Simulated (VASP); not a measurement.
# GeI4 (P1) in VASP: single point with PBE

Aim: the single point of GeI4 with PBE.

All numbers are computed with VASP 6.6.1; they aren't measurements. Logs are shortened: lines on timing, memory, paths and dates and some standing lists are left out, and cuts for length are marked.

### Step 1. The cell of the first run

The typed cell holds 5 atoms: a = 7.030 Å, b = 6.912 Å, c = 6.983 Å, α = 107.52°, β = 109.94°, γ = 111.12°.

### Step 2. Single point, PBE

Contents of INCAR:

```
SYSTEM = GeI4
PREC = Accurate
ENCUT = 410
EDIFF = 1E-6
ISMEAR = -1
SIGMA = 0.1
LREAL = .FALSE.
LASPH = .TRUE.
NELM = 120
ALGO = Normal
ISIF = 2
LWAVE = .FALSE.
LCHARG = .TRUE.
GGA = PE
LELF = .TRUE.
LVHAR = .TRUE.
NBANDS = 29
GGA_COMPAT = .FALSE.
```

Contents of KPOINTS:

```
Automatic mesh
0
G
  3 3 3
  0 0 0
```

Contents of POSCAR:

```
GeI4
1.0
   -4.1390040000      4.0419850000      3.9934270000
    4.0765910000     -4.0024230000      3.8914530000
    4.1373780000      4.0007970000     -3.9538650000
I Ge
4 1
Direct
    0.3631387809      0.3934361358      0.3739855668
    0.6288285363      1.0057163229      0.9978260909
    0.0117710531      0.0349184535      0.6587752394
    0.0159317222      0.6240924489     -0.0054208725
    1.0069599296      1.0584471697      0.0093322318
```

Potentials or basis: VASP PAW PBE potentials, release 64 (I, Ge_d).

On the command line:

```
$ cat potpaw_PBE.64/I/POTCAR potpaw_PBE.64/Ge_d/POTCAR > POTCAR
$ mpirun -np 1 vasp_std > vasp.out
```

OUTCAR:

```text
SYSTEM = GeI4
   PREC = Accurate
   ENCUT = 410
   EDIFF = 1E-6
   ISMEAR = -1
   LREAL = .FALSE.
   LASPH = .TRUE.
   NELM = 120
   ISIF = 2
   GGA = PE

 ion  position               nearest neighbor table
   1  0.363  0.393  0.374-   5 2.46
   2  0.629  0.006  0.998-   5 2.52
   3  0.012  0.035  0.659-   5 2.42
   4  0.016  0.624  0.995-   5 3.00
   5  0.007  0.058  0.009-   3 2.42   1 2.46   2 2.52   4 3.00

  LATTYP: Found a triclinic cell.
 ALAT       =     6.9124084445
 B/A-ratio  =     1.1883276770
 C/A-ratio  =     1.1635422776
 COS(alpha) =     0.0004374819
 COS(beta)  =     0.5763630823
 COS(gamma) =     0.5855698603

  Lattice vectors:

 A1 = (  -4.0765910000,   4.0024230000,  -3.8914530000)
 A2 = (  -8.2139690000,   0.0016260000,   0.0624120000)
 A3 = (  -0.0016260000,   8.0427820000,   0.0395620000)

Analysis of symmetry for initial positions (statically):
=====================================================================
 Subroutine PRICEL returns:
 Original cell was already a primitive cell.

 Routine SETGRP: Setting up the symmetry group for a
 triclinic supercell.

 Subroutine GETGRP returns: Found  1 space group operations
 (whereof  1 operations were pure point group operations)
 out of a pool of  2 trial point group operations.

The static configuration has the point symmetry C_1 .

Analysis of symmetry for dynamics (positions and initial velocities):
=====================================================================
 Subroutine PRICEL returns:
 Original cell was already a primitive cell.

 Routine SETGRP: Setting up the symmetry group for a
 triclinic supercell.

 Subroutine GETGRP returns: Found  1 space group operations
 (whereof  1 operations were pure point group operations)
 out of a pool of  2 trial point group operations.

The dynamic configuration has the point symmetry C_1 .

 Subroutine INISYM returns: Found  1 space group operations
 (whereof  1 operations are pure point group operations),
 and found     1 'primitive' translations

----------------------------------------------------------------------------------------

                                     Primitive cell
[... 81 lines left out ...]
   LNONCOLLINEAR =      F non collinear calculations
   LSORBIT =      F    spin-orbit coupling
   LASPH  =      T    aspherical Exc in radial PAW
   ENCUT  =  410.0 eV  30.13 Ry    5.49 a.u.  11.61 11.41 11.53*2*pi/ulx,y,z
   NELM   =    120;   NELMIN=  2; NELMDL= -5     # of ELM steps
   EDIFF  = 0.1E-05   stopping-criterion for ELM
   LREAL  =      F    real-space projection
   EDIFFG = 0.1E-04   stopping-criterion for IOM
   NSW    =      0    number of steps for IOM
   IBRION =     -1    ionic relax: 0-MD 1-quasi-New 2-CG
   NFREE  =      0    steps in history (QN), initial steepest desc. (CG)
   ISIF   =      2    stress and relaxation
   ISYM   =      2    0-nonsym 1-usesym 2-fastsym
   POTIM  = 0.5000    time-step for ionic-motion
   TEBEG  =    0.0;   TEEND  =   0.0 temperature during run
   PSTRESS=    0.0 pullay stress
   NELECT =      42.0000    total number of electrons
   NUPDOWN=      -1.0000    fix difference up-down
   EMIN   =  10.00;   EMAX   =-10.00  energy-range for DOS
   EFERMI =   0.00;   METHOD = LEGACY
   ISMEAR =    -1;   SIGMA  =   0.10  broadening in eV -4-tet -1-fermi 0-gaus
   EFERMI_NEDOS =   21; number of points for ismear=-14 and -15
   IALGO  =     38    algorithm
   IMIX   =      4    mixing-type and parameters
     AMIX     =   0.40;   BMIX     =  1.00
     AMIX_MAG =   1.60;   BMIX_MAG =  1.00
  volume/ion in A,a.u.               =      52.09       351.49
  Fermi-wavevector in a.u.,A,eV,Ry     =   0.891105  1.683944 10.803945  0.794068
  Thomas-Fermi vector in A             =   2.012882
   LORBIT       =      0    0 simple, 1 ext, 2 COOP (PROOUT), +10 PAW based schemes
   GGA     = PE    functional components
   LHFCALC =     F    Hartree Fock is set to
   AEXX    =    0.0000 exact exchange contribution
   IVDW    =     0    specifies the selected vdW correction
   LEPSILON=     F    determine dielectric tensor
   LRPA    =     F    only Hartree local field effects (RPA)
 non-spin polarized calculation
  energy-cutoff  :      410.00
  volume of cell :      260.43
 maximum number of plane-waves:      4928
 NGX is ok and might be reduce to    48
   NGX = 23   NGY = 23   NGZ = 23

 number of electron      42.0000003 magnetization

 Free energy of the ion-electron system (eV)
  ---------------------------------------------------
  ext. energy  EPLUGINS =         0.00000000
  ---------------------------------------------------
  free energy    TOTEN  =       -11.36216964 eV

  energy without entropy =      -11.35896749  energy(sigma->0) =      -11.36056856

 E-fermi :   0.8104     XC(G=0):  -6.8054

 val. band max:        0.2147755699   @ k =  -0.3333   0.3333   0.3333
 cond. band min:       1.3856681799   @ k =  -0.3333  -0.3333   0.3333
 fundamental gap:      1.1708926099
 Fermi energy:         0.8103702955

 k-point     1 :       0.0000    0.0000    0.0000
  band No.  band energies     occupation
      1     -24.8124      2.00000
      2     -24.8061      2.00000
      3     -24.7962      2.00000
      4     -24.7740      2.00000
      5     -24.7714      2.00000
      6     -12.7955      2.00000
[... 437 lines left out ...]
     28       7.5962      0.00000
     29       7.6836      0.00000

------------------------ aborting loop because EDIFF is reached ----------------------------------------

  FORCE on cell =-STRESS in cart. coord.  units (eV):
  Direction    XX          YY          ZZ          XY          YZ          ZX
  --------------------------------------------------------------------------------------
  -------------------------------------------------------------------------------------
  Total        0.6803074      1.0592585      1.0931376      2.8740732      0.6636286     -1.7446664
  in kB        4.1853154      6.5166580      6.7250853     17.6815694      4.0827056    -10.7333524
  external PRESSURE =       5.8090196 kB  Pullay stress =       0.0000000 kB

 VOLUME and BASIS-vectors are now :
 -----------------------------------------------------------------------------
  energy-cutoff  :      410.00
  volume of cell :      260.43
      direct lattice vectors                 reciprocal lattice vectors
    -4.139004000  4.041985000  3.993427000     0.000983484  0.123714456  0.126212065
     4.076591000 -4.002423000  3.891453000     0.122714760 -0.000603829  0.127799394
     4.137378000  4.000797000 -3.953865000     0.121771025  0.124358033  0.000339922

 POSITION                                       TOTAL-FORCE (eV/Angst)
 -----------------------------------------------------------------------------------
      1.64816      1.38934      1.50252         0.344751      0.504615      0.317236
      1.54896      6.51094     -1.41184        -0.014925      0.021096     -0.158747
      2.81923      2.54345     -2.42182        -0.788332     -0.688690      0.708964
      6.59318      1.54562     -1.44018         1.027544     -0.896350      0.826609
      0.24807     -0.16846      0.21834        -0.569038      1.059330     -1.694062
 -----------------------------------------------------------------------------------
    total drift:                               -0.000149     -0.000488     -0.002107

  FREE ENERGIE OF THE ION-ELECTRON SYSTEM (eV)
  ---------------------------------------------------
  free  energy   TOTEN  =       -11.3621696352 eV

  energy  without entropy=      -11.3589674919  energy(sigma->0) =      -11.36056856
```

Run time: 2.1 min. Hardware: 1 thread of Intel Xeon 8481C, shared host; peak memory 0.34 GiB.

What came out:

```yaml
Free_energy: -11.3622 eV
Pressure: 0.6 GPa
Largest_force: 2.077 eV/Å
Band_gap_on_the_k_mesh: 1.17 eV
```

Forces on the atoms (eV/Å):
```
I    0.345  0.505  0.317
I   -0.015  0.021 -0.159
I   -0.788 -0.689  0.709
I    1.028 -0.896  0.827
Ge  -0.569  1.059 -1.694
```

Stress tensor (GPa, compression positive):
```
 0.42  1.77 -1.07
 1.77  0.65  0.41
-1.07  0.41  0.67
```

Caveat: spin-orbit coupling is left out, which moves the levels of the heavy elements; forces of over 1 eV/Å act on the atoms, so gaps and moduli don't describe the material at rest. A k mesh can miss the band edges.
